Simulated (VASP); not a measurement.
Here is the system:

```
CELL_PARAMETERS angstrom
      1.87840    -3.21579     0.00000
      1.87840     3.21579     0.00000
      0.00000     0.00000     5.78672
ATOMIC_POSITIONS crystal
  Y  0.33333 0.66667 0.25000
  Y  0.68622 0.35288 0.75000
```

Computed with PBE GGA, VASP's PBE PAW potentials (set 64) (plane waves; VASP 6.6.1). Settings: 400 eV cut-off, 10×10×6 Γ-centred mesh, first-order Methfessel-Paxton smearing of 0.10 eV, potentials Y_sv.

### Question
Estimate the energy per atom (σ→0), pressure, largest force, band gap (on the k-mesh) with the smallest direct gap where there is one.

### Answer

| Property | Value |
|---|---|
| band gap (on the k-mesh) | none (metal, semimetal or under 0.01 eV) |
| energy per atom (σ→0) | -6.416 eV/atom |
| pressure | -2.50 GPa |
| largest force | 0.093 eV/Å |

The compound is Y in the hcp structure. The cell was not relaxed at this level, atoms are displaced from their ideal sites.
